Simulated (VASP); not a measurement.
Level of theory: PBE GGA, VASP's PBE PAW potentials (set 64) (plane waves; VASP).

A VASP calculation is set up with these files.

INCAR:
```
SYSTEM  =  RbBr(110) slab
PREC  =  Normal; ENCUT  =  400; LREAL  =  F
LASPH  =  T
EDIFF  =  1E-6; NELM  =  100; NELMIN  =  4
ALGO  =  Normal; LMAXMIX  =  4
ISMEAR  =  0; SIGMA  =  0.05
GGA  =  PE
LWAVE  =  F; LCHARG  =  F; LORBIT  =  11
LVHAR  =  T
DIPOL  =  0.5 0.5 0.5
LDIPOL  =  T; IDIPOL  =  3
```

**KPOINTS**
```
K-points
0
gamma
  4 3 1
```

**POSCAR**
```
RbBr(110) slab
1
    4.9667633738     0.0000000000     0.0000000000
    0.0000000000     7.0240637240     0.0000000000
    0.0000000000     0.0000000000    25.2253916003
Rb Br
4 4
Direct
  0.0000000000   0.0000000000   0.3570553182
  0.5000000000   0.5000000000   0.4467303411
  0.0000000000   0.0000000000   0.5532696589
  0.5000000000   0.5000000000   0.6429446818
  0.5000000000   0.0000000000   0.4482292038
  0.0000000000   0.5000000000   0.3545511496
  0.5000000000   0.0000000000   0.6454488504
  0.0000000000   0.5000000000   0.5517707962
```

POTCAR, in this order: Rb_sv Br (PBE.64 set). Program: vasp_std. Read from the step before: WAVECAR.

Task: Estimate the energy per atom (σ→0), band gap (on the k-mesh).

Result: 
```json
{
 "energy per atom (σ→0)": "-2.955 eV/atom",
 "band gap (on the k-mesh)": "3.72 eV"
}
```

**OSZICAR**
```
       N       E                     dE             d eps       ncg     rms          rms(c)
DAV:   1    -0.236368397361E+02   -0.23637E+02   -0.17542E-05   534   0.146E-02    0.316E-03
DAV:   2    -0.236368392844E+02    0.45165E-06   -0.25517E-06   456   0.606E-03    0.293E-03
DAV:   3    -0.236368391857E+02    0.98735E-07   -0.30107E-07   330   0.227E-03    0.212E-03
DAV:   4    -0.236368390608E+02    0.12482E-06   -0.36782E-07   324   0.242E-03
   1 F= -.23636839E+02 E0= -.23636839E+02  d E =-.906054E-11
```

The cell is a thin slab with vacuum, built from RbBr (rock salt): (110) face.
